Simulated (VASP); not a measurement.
**Rb$_{2}$Te in VASP 6.6.1, single-point calculation**

INCAR

```
PREC = Accurate
LASPH = .TRUE.
NSW = 0
LCHARG = .FALSE.
ENCUT = 520
LREAL = .FALSE.
ISMEAR = -1
SIGMA = 0.02
ISIF = 2
EDIFF = 1E-7
IBRION = -1
ISYM = -1
GGA = PE
LWAVE = .FALSE.
NBANDS = 19
NELM = 120
```

KPOINTS

```
KPOINTS created by Atomic Simulation Environment
0
Gamma
4 4 4
0 0 0
```

POSCAR

```
Te Rb
 1.0000000000000000
     0.0000000000000000    4.3193588922000004    4.3193588922000004
     4.3193588922000004    0.0000000000000000    4.3193588922000004
     4.3193588922000004    4.3193588922000004    0.0000000000000000
 Te  Rb
   1   2
Cartesian
  0.0000000000000000  0.0000000000000000  0.0000000000000000
  2.1596794460999997  2.1596794460999997  2.1596794460999997
  6.4790383383000005  6.4790383383000005  6.4790383383000005
```

The recommended PBE PAW datasets give the neutral cell 24 valence electrons.

Command

```
mpirun -np 1 vasp_std
```

Q: How does this run end, and what does it give?

A: It converged. Results: gap between bands v and c on the k mesh 1.86 eV; least direct gap on the k mesh 2.04 eV; pressure -0.1 GPa. Band v is the last that the valence electrons fill when counted band by band, and c is the next.

OSZICAR

```
N       E                     dE             d eps       ncg     rms          rms(c)
DAV:   1     0.133720336561E+03    0.13372E+03   -0.95174E+03  2432   0.997E+02
DAV:   2     0.407172988672E+01   -0.12965E+03   -0.12622E+03  2852   0.200E+02
DAV:   3    -0.853103126434E+01   -0.12603E+02   -0.12573E+02  3904   0.588E+01
DAV:   4    -0.885158562567E+01   -0.32055E+00   -0.32037E+00  3482   0.935E+00
DAV:   5    -0.886486712655E+01   -0.13282E-01   -0.13281E-01  3584   0.135E+00    0.376E+00
DAV:   6    -0.812789382754E+01    0.73697E+00   -0.13684E+00  3040   0.374E+00    0.272E+00
DAV:   7    -0.800791827564E+01    0.11998E+00   -0.10883E+00  2755   0.286E+00    0.160E+00
DAV:   8    -0.804252116084E+01   -0.34603E-01   -0.23100E-01  2672   0.142E+00    0.434E-01
DAV:   9    -0.803322974510E+01    0.92914E-02   -0.54451E-02  2750   0.615E-01    0.309E-01
DAV:  10    -0.803481075382E+01   -0.15810E-02   -0.54984E-03  3083   0.210E-01    0.108E-01
DAV:  11    -0.803822680144E+01   -0.34160E-02   -0.58178E-03  2597   0.279E-01    0.723E-02
DAV:  12    -0.803825171221E+01   -0.24911E-04   -0.14992E-04  3747   0.544E-02    0.339E-02
DAV:  13    -0.803846184698E+01   -0.21013E-03   -0.51363E-04  2609   0.733E-02    0.214E-02
DAV:  14    -0.803846166234E+01    0.18464E-06   -0.86394E-06  3143   0.142E-02    0.171E-02
DAV:  15    -0.803846644819E+01   -0.47858E-05   -0.15076E-05  2705   0.131E-02    0.490E-03
DAV:  16    -0.803846677917E+01   -0.33098E-06   -0.62948E-07  3381   0.386E-03    0.194E-03
DAV:  17    -0.803846686381E+01   -0.84637E-07   -0.19453E-07  2232   0.164E-03
   1 F= -.80384669E+01 E0= -.80384669E+01  d E =-.696466E-11
```

On sound settings PBE gives a gap of 1.86 eV on its mesh and a pressure of -0.1 GPa for the intended cell.

Timing: the VASP run behind this (3 atoms in its input) took 4 min of wall time on one MPI rank of Intel Xeon Platinum 8488C. The host was shared with other jobs, which can slow a run.
